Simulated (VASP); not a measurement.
Crystal: ZrBr3.

```xyz
4
Lattice="4.3059 0.0000 0.0000 0.0000 4.3059 0.0000 0.0000 0.0000 7.2125" Properties=species:S:1:pos:R:3 pbc="T T T"
Zr    2.1529    2.1529    5.4236
Br    2.1529    0.0000    5.3131
Br    0.0000    2.1529    5.3131
Br    0.0000    0.0000    1.9740
```

The cell was built by a generator and needn't be a form met in nature.

* Program: VASP 6.6.1
* Task: relaxation of cell and atoms
* Functional: PBE
* Potentials or basis: VASP PAW PBE potentials, release 64 (Zr_sv, Br)
* Cutoff: 520 eV
* k mesh: 4 × 4 × 2
* Occupations: gaussian, width 0.15 eV
* Spin: no spin polarisation

At the start: pressure 35.2 GPa; volume 33.43 Å³/atom.

Q: How do energy, volume and symmetry change on relaxing?

A: Over 21 steps the energy falls by 1779.6 meV/atom and the volume is 37.59 Å³/atom (+12.4 %); space group P4/mmm (No. 123, to 0.05 Å).

Step by step:
| step | energy change (eV) | largest force (eV/Å) | pressure (GPa) | volume (Å³) |
| --- | --- | --- | --- | --- |
| 1 | 0.0000 | 0.1804 | 35.24 | 133.72 |
| 2 | -2.1474 | 0.1737 | -4.04 | 308.96 |
| 3 | -6.7584 | 0.4943 | -2.06 | 197.94 |
| 4 | -6.8051 | 0.5030 | -1.50 | 193.98 |
| 5 | -6.8257 | 0.5104 | -0.54 | 188.66 |
| 6 | -6.8259 | 0.5091 | -0.71 | 189.84 |
| 7 | -6.8862 | 0.3892 | -0.80 | 185.57 |
| 8 | -7.0248 | 0.0726 | -0.81 | 172.78 |
| 9 | -7.0596 | 0.2447 | -0.29 | 147.24 |
| 10 | -7.0898 | 0.2770 | -0.57 | 156.09 |
| 11 | -7.0900 | 0.2333 | -0.64 | 158.95 |
| 12 | -7.0812 | 0.1822 | 1.09 | 150.47 |
| 13 | -7.0983 | 0.2255 | 0.04 | 155.57 |
| 14 | -7.1055 | 0.1472 | 0.00 | 154.41 |
| 15 | -7.1104 | 0.1332 | -0.02 | 152.04 |
| 16 | -7.1130 | 0.1154 | 0.05 | 151.24 |
| 17 | -7.1140 | 0.0729 | 0.52 | 149.00 |
| 18 | -7.1147 | 0.0700 | 0.47 | 149.79 |
| 19 | -7.1154 | 0.0556 | 0.39 | 149.84 |
| 20 | -7.1170 | 0.0633 | 0.27 | 150.01 |
| 21 | -7.1183 | 0.0745 | 0.07 | 150.35 |

Final structure:
```yaml
crystal:
  lattice:
    - [5.13571, 0.00000, 0.00000]
    - [0.00000, 5.13571, 0.00000]
    - [0.00000, 0.00000, 5.70025]
  atoms:
    - { symbol: Zr, position: [0.50000, 0.50000, 0.75171] }
    - { symbol: Br, position: [0.50000, 0.00000, 0.74818] }
    - { symbol: Br, position: [0.00000, 0.50000, 0.74818] }
    - { symbol: Br, position: [0.00000, 0.00000, 0.25090] }
```

The PBE cell relaxation behind this (4 atoms in its input) needed 3.3 min of wall time on one MPI rank of AMD EPYC 9R14 (Zen 4). Command: `mpirun -np 1 vasp_std > vasp.out`. The host was shared with other jobs.
